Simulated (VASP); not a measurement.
Calculation: PBE GGA, VASP's PBE PAW potentials (set 64) (plane waves; VASP 6.6.1).

The input files of a VASP run:

INCAR:
```
# general
SYSTEM  = Te
PREC    = Accurate
ENCUT   = 500
LREAL   = F
LASPH   = T

# electronic loop
EDIFF   = 1E-6
NELM    = 100
ALGO    = Normal
LMAXMIX = 4

# smearing
ISMEAR  = 1
SIGMA   = 0.1

# functional
GGA     = PE

# ions
IBRION  = 2
NSW     = 40
ISIF    = 3
EDIFFG  = -0.02
PSTRESS = 200

# output
LWAVE   = F
LCHARG  = F
```

### POSCAR
```
Te
1
    1.9687602985    -3.4099859318    -0.0000000000
    1.9687602985     3.4099859318     0.0000000000
   -0.0000000000    -0.0000000000     6.1430389398
Te
3
Direct
  0.9999999987   0.3166750164   0.6666670000
  0.6833249851   0.6833249851   0.0000000000
  0.3166750164   0.9999999987   0.3333330000
```

**KPOINTS**
```
kpoints
0
gamma
 9 9 5
0 0 0
```

POTCAR, in this order: Te (PBE.64 set). Program: vasp_std.

Output of the run:

File OUTCAR:
```
 ion  position               nearest neighbor table
   1  1.000  0.317  0.667-   2 2.98   3 2.98   2 3.10   2 3.10   3 3.10   3 3.10
   2  0.683  0.683  0.000-   3 2.98   1 2.98   1 3.10   3 3.10   3 3.10   1 3.10
   3  0.317  1.000  0.333-   2 2.98   1 2.98   2 3.10   2 3.10   1 3.10   1 3.10
  LATTYP: Found a hexagonal cell.
 ALAT       =     3.9375145927
 C/A-ratio  =     1.5601310916
 Subroutine PRICEL returns:
 Original cell was already a primitive cell.
 Subroutine GETGRP returns: Found  6 space group operations
The static configuration has the point symmetry C_2 .
 The point group associated with its full space group is D_3 .
The dynamic configuration has the point symmetry C_2 .
 Subroutine INISYM returns: Found  6 space group operations
 Subroutine IBZKPT returns following result:
 Found     50 irreducible k-points:

 Following reciprocal coordinates:
            Coordinates               Weight
  0.000000  0.000000  0.000000      1.000000
  0.111111 -0.000000  0.000000      6.000000
  0.222222 -0.000000  0.000000      6.000000
  0.333333  0.000000  0.000000      6.000000
  0.444444 -0.000000  0.000000      6.000000
  0.111111  0.111111  0.000000      6.000000
...
```

OSZICAR:
```
...
DAV:   1    -0.794288574303E+01    0.15403E+00   -0.13951E+01  1350   0.206E+01    0.277E+00
DAV:   2    -0.786187564953E+01    0.81010E-01   -0.37764E-01  1365   0.400E+00    0.158E+00
DAV:   3    -0.781062671883E+01    0.51249E-01   -0.76692E-02  1470   0.159E+00    0.657E-01
DAV:   4    -0.780965813454E+01    0.96858E-03   -0.35752E-03  1460   0.380E-01    0.755E-01
DAV:   5    -0.780969631232E+01   -0.38178E-04   -0.11707E-04  1575   0.921E-02    0.121E-01
DAV:   6    -0.780926717310E+01    0.42914E-03   -0.94169E-04  1360   0.175E-01    0.617E-02
DAV:   7    -0.780927104452E+01   -0.38714E-05   -0.34621E-05  1415   0.417E-02    0.388E-02
DAV:   8    -0.780927125234E+01   -0.20783E-06   -0.54592E-07   880   0.705E-03
   8 F= 0.10773026E+01 E0= 0.10766767E+01  d E =-.134174E+00
       N       E                     dE             d eps       ncg     rms          rms(c)
DAV:   1    -0.790122049323E+01   -0.91949E-01   -0.84803E-01  1345   0.516E+00    0.828E-01
DAV:   2    -0.789510330455E+01    0.61172E-02   -0.22542E-02  1375   0.101E+00    0.490E-01
DAV:   3    -0.789113778914E+01    0.39655E-02   -0.75421E-03  1395   0.491E-01    0.235E-01
DAV:   4    -0.789116950657E+01   -0.31717E-04   -0.21761E-04  1485   0.103E-01    0.237E-01
DAV:   5    -0.789116909168E+01    0.41489E-06   -0.21653E-06  1284   0.137E-02
   9 F= 0.10824484E+01 E0= 0.10820588E+01  d E =-.129029E+00
       N       E                     dE             d eps       ncg     rms          rms(c)
DAV:   1    -0.784221080293E+01    0.48959E-01   -0.42449E-01  1345   0.364E+00    0.579E-01
DAV:   2    -0.783908758541E+01    0.31232E-02   -0.11072E-02  1385   0.704E-01    0.368E-01
DAV:   3    -0.783714379485E+01    0.19438E-02   -0.38223E-03  1390   0.350E-01    0.160E-01
DAV:   4    -0.783715966980E+01   -0.15875E-04   -0.11490E-04  1480   0.749E-02    0.156E-01
DAV:   5    -0.783716079410E+01   -0.11243E-05   -0.12195E-06  1080   0.108E-02    0.110E-01
DAV:   6    -0.783715127871E+01    0.95154E-05   -0.20816E-05  1360   0.290E-02    0.279E-02
DAV:   7    -0.783715154665E+01   -0.26795E-06   -0.71220E-07   685   0.683E-03
  10 F= 0.10763196E+01 E0= 0.10757854E+01  d E =-.135157E+00
       N       E                     dE             d eps       ncg     rms          rms(c)
DAV:   1    -0.782544920198E+01    0.11702E-01   -0.15409E-02  1360   0.697E-01    0.114E-01
DAV:   2    -0.782533061810E+01    0.11858E-03   -0.40233E-04  1380   0.135E-01    0.707E-02
DAV:   3    -0.782525828160E+01    0.72337E-04   -0.14589E-04  1405   0.683E-02    0.326E-02
DAV:   4    -0.782525894227E+01   -0.66067E-06   -0.44400E-06  1421   0.148E-02
  11 F= 0.10764375E+01 E0= 0.10758758E+01  d E =-.135040E+00
       N       E                     dE             d eps       ncg     rms          rms(c)
DAV:   1    -0.806582933273E+01   -0.24057E+00   -0.65240E-01  1345   0.444E+00    0.118E+00
DAV:   2    -0.805415653610E+01    0.11673E-01   -0.22979E-02  1435   0.101E+00    0.529E-01
DAV:   3    -0.804943331895E+01    0.47232E-02   -0.32254E-03  1410   0.324E-01    0.239E-01
DAV:   4    -0.804739898298E+01    0.20343E-02   -0.30200E-03  1350   0.280E-01    0.459E-01
DAV:   5    -0.804735586982E+01    0.43113E-04   -0.14369E-04  1632   0.748E-02    0.100E-01
DAV:   6    -0.804735426260E+01    0.16072E-05   -0.81891E-06  1490   0.171E-02    0.248E-02
DAV:   7    -0.804735512156E+01   -0.85896E-06   -0.31957E-07   735   0.413E-03
  12 F= 0.10899964E+01 E0= 0.10896884E+01  d E =0.135589E-01
       N       E                     dE             d eps       ncg     rms          rms(c)
DAV:   1    -0.788718721331E+01    0.16017E+00   -0.41473E-01  1350   0.358E+00    0.930E-01
DAV:   2    -0.787981079477E+01    0.73764E-02   -0.14156E-02  1430   0.794E-01    0.383E-01
DAV:   3    -0.787668615606E+01    0.31246E-02   -0.23653E-03  1420   0.273E-01    0.198E-01
DAV:   4    -0.787564191248E+01    0.10442E-02   -0.14999E-03  1370   0.198E-01    0.346E-01
DAV:   5    -0.787559822053E+01    0.43692E-04   -0.10425E-04  1656   0.604E-02    0.318E-02
DAV:   6    -0.787559754321E+01    0.67732E-06   -0.21056E-06  1184   0.108E-02
  13 F= 0.10753752E+01 E0= 0.10748469E+01  d E =-.106238E-02
       N       E                     dE             d eps       ncg     rms          rms(c)
DAV:   1    -0.789045513395E+01   -0.14857E-01   -0.10261E-01  1375   0.194E+00    0.284E-01
DAV:   2    -0.789051180443E+01   -0.56670E-04   -0.39187E-03  1490   0.422E-01    0.864E-02
DAV:   3    -0.789037412507E+01    0.13768E-03   -0.15621E-04  1500   0.813E-02    0.303E-02
DAV:   4    -0.789035183392E+01    0.22291E-04   -0.30643E-05  1495   0.323E-02    0.352E-02
DAV:   5    -0.789035097286E+01    0.86106E-06   -0.22590E-06   915   0.110E-02
  14 F= 0.10738314E+01 E0= 0.10732925E+01  d E =-.154378E-02
       N       E                     dE             d eps       ncg     rms          rms(c)
DAV:   1    -0.789494619695E+01   -0.45944E-02   -0.12055E-02  1375   0.665E-01    0.967E-02
DAV:   2    -0.789495312078E+01   -0.69238E-05   -0.45812E-04  1485   0.144E-01    0.283E-02
DAV:   3    -0.789493711908E+01    0.16002E-04   -0.17910E-05  1500   0.275E-02    0.109E-02
DAV:   4    -0.789493437513E+01    0.27440E-05   -0.37264E-06  1356   0.113E-02    0.119E-02
DAV:   5    -0.789493434876E+01    0.26369E-07   -0.42033E-07   700   0.453E-03
  15 F= 0.10737393E+01 E0= 0.10731868E+01  d E =-.163583E-02
       N       E                     dE             d eps       ncg     rms          rms(c)
DAV:   1    -0.787292527116E+01    0.22009E-01   -0.66942E-02  1370   0.157E+00    0.130E-01
DAV:   2    -0.787295241917E+01   -0.27148E-04   -0.26508E-03  1560   0.352E-01    0.909E-02
DAV:   3    -0.787285510480E+01    0.97314E-04   -0.11652E-04  1430   0.663E-02    0.226E-02
DAV:   4    -0.787283854554E+01    0.16559E-04   -0.25278E-05  1470   0.276E-02    0.468E-02
DAV:   5    -0.787283754826E+01    0.99728E-06   -0.79098E-07   870   0.703E-03
  16 F= 0.10729586E+01 E0= 0.10724402E+01  d E =-.780718E-03
       N       E                     dE             d eps       ncg     rms          rms(c)
DAV:   1    -0.785409940290E+01    0.18739E-01   -0.45468E-02  1365   0.130E+00    0.104E-01
DAV:   2    -0.785411731852E+01   -0.17916E-04   -0.17901E-03  1560   0.290E-01    0.717E-02
DAV:   3    -0.785405207321E+01    0.65245E-04   -0.77850E-05  1440   0.541E-02    0.195E-02
DAV:   4    -0.785404070630E+01    0.11367E-04   -0.17653E-05  1480   0.231E-02    0.391E-02
DAV:   5    -0.785403980581E+01    0.90049E-06   -0.58522E-07   805   0.602E-03
  17 F= 0.10728063E+01 E0= 0.10722529E+01  d E =-.933024E-03
       N       E                     dE             d eps       ncg     rms          rms(c)
DAV:   1    -0.788118425223E+01   -0.27144E-01   -0.34659E-02  1355   0.112E+00    0.225E-01
DAV:   2    -0.788116572358E+01    0.18529E-04   -0.13336E-03  1580   0.241E-01    0.677E-02
DAV:   3    -0.788109916839E+01    0.66555E-04   -0.40757E-05  1461   0.431E-02    0.378E-02
DAV:   4    -0.788106369079E+01    0.35478E-04   -0.49660E-05  1370   0.376E-02    0.527E-02
DAV:   5    -0.788106432715E+01   -0.63637E-06   -0.16297E-06  1048   0.948E-03
  18 F= 0.10727914E+01 E0= 0.10722488E+01  d E =-.149100E-04
       N       E                     dE             d eps       ncg     rms          rms(c)
DAV:   1    -0.786785178123E+01    0.13212E-01   -0.85673E-03  1355   0.559E-01    0.106E-01
DAV:   2    -0.786784904930E+01    0.27319E-05   -0.32549E-04  1570   0.119E-01    0.341E-02
DAV:   3    -0.786783618340E+01    0.12866E-04   -0.97641E-06  1471   0.211E-02    0.180E-02
DAV:   4    -0.786783158015E+01    0.46032E-05   -0.12453E-05  1375   0.188E-02    0.257E-02
DAV:   5    -0.786783133765E+01    0.24250E-06   -0.38054E-07   715   0.475E-03
  19 F= 0.10726471E+01 E0= 0.10721006E+01  d E =-.159174E-03
```

**OUTCAR**
```
------------------------ aborting loop because EDIFF is reached ----------------------------------------
  FORCE on cell =-STRESS in cart. coord.  units (eV):
  Direction    XX          YY          ZZ          XY          YZ          ZX
  --------------------------------------------------------------------------------------
  Total        8.9758016      8.9752416      8.9334626      0.0000000     -0.0000000     -0.0000000
  in kB      200.7901851    200.7776577    199.8430540      0.0000000     -0.0000000     -0.0000000
  external PRESSURE =       0.4702989 kB  Pullay stress =     200.0000000 kB
  volume of cell :       71.62
      direct lattice vectors                 reciprocal lattice vectors
     1.772234731 -3.069504839 -0.000000000     0.282129670 -0.162892722  0.000000000
     1.772234731  3.069504839  0.000000000     0.282129670  0.162892722  0.000000000
    -0.000000000 -0.000000000  6.582968646    -0.000000000 -0.000000000  0.151907149
 POSITION                                       TOTAL-FORCE (eV/Angst)
 -----------------------------------------------------------------------------------
      2.36239     -2.04736      4.38865         0.001253      0.002169      0.000000
      2.36416     -0.00000      0.00000        -0.002505     -0.000000     -0.000000
      2.36239      2.04736      2.19432         0.001253     -0.002169     -0.000000
 -----------------------------------------------------------------------------------
    total drift:                               -0.000142     -0.000281      0.000026
  FREE ENERGIE OF THE ION-ELECTRON SYSTEM (eV)
  ---------------------------------------------------
  free  energy   TOTEN  =        -7.8678313376 eV

  energy  without entropy=       -7.8694710500  energy(sigma->0) =       -7.86837791
  enthalpy is  TOTEN    =         1.0726471257 eV   P V=        8.9404784633

 reached required accuracy - stopping structural energy minimisation
```
(Selected blocks of OUTCAR.)

**CONTCAR**
```
Te
   1.00000000000000
     1.7722347312428146   -3.0695048394520992   -0.0000000000000000
     1.7722347312428146    3.0695048394520992    0.0000000000000000
    -0.0000000000000001   -0.0000000000000001    6.5829686463909489
  Te
     3
Direct
     0.9999999832303778    0.3330000626590898    0.6666669999999968
     0.6669999543105292    0.6669999543105292    0.0000000000000000
     0.3330000626590898    0.9999999832303778    0.3333330000000032
```

### OUTCAR
```
 val. band max:       10.5619769828   @ k =   0.3333   0.3333   0.4000

 cond. band min:      10.6380091667   @ k =   0.1111  -0.0000   0.4000


 Fermi energy:        10.5959716553

 k-point     1 :       0.0000    0.0000    0.0000
  band No.  band energies     occupation
      1      -5.1215      2.00000
      2      -1.6728      2.00000
      3      -1.6727      2.00000
      4       8.4583      2.00000
      5       8.4583      2.00000
      6      10.3216      2.00073
      7      10.3272      2.00096
      8      10.3272      2.00096
      9      10.3327      2.00126
     10      13.0623      0.00000
     11      13.0625      0.00000
     12      14.8742      0.00000
     13      15.2616      0.00000

 k-point     2 :       0.1111   -0.0000    0.0000
  band No.  band energies     occupation
      1      -4.9383      2.00000
      2      -1.5246      2.00000
      3      -1.5138      2.00000
      4       7.6399      2.00000
      5       7.9924      2.00000
      6       9.3230      2.00000
      7       9.5501      2.00000
      8      10.7955     -0.01623
      9      11.0165     -0.00000
     10      11.8084     -0.00000
     11      12.6866      0.00000
     12      14.0394      0.00000
     13      15.5560      0.00000

 k-point     3 :       0.2222   -0.0000    0.0000
  band No.  band energies     occupation
      1      -4.3955      2.00000
      2      -1.1528      2.00000
      3      -1.0434      2.00000
      4       5.6618      2.00000
      5       6.7472      2.00000
      6       8.3693      2.00000
      7       9.3745      2.00000
      8       9.6562      2.00000
      9      11.1343     -0.00000
     10      11.1454     -0.00000
     11      11.9530     -0.00000
     12      13.0250      0.00000
     13      14.2457      0.00000

 k-point     4 :       0.3333    0.0000    0.0000
  band No.  band energies     occupation
      1      -3.5216      2.00000
      2      -0.8659      2.00000
      3      -0.3233      2.00000
...
```

Energy and stress use the plane-wave basis of the starting cell. Unless said otherwise, spin-orbit coupling is left out, though it shifts the bands of the heavy elements here.

The compound is Te in the trig structure. This run relaxes it under an external pressure of 20 GPa. Symmetry was kept, so distortions that lower it aren't found.
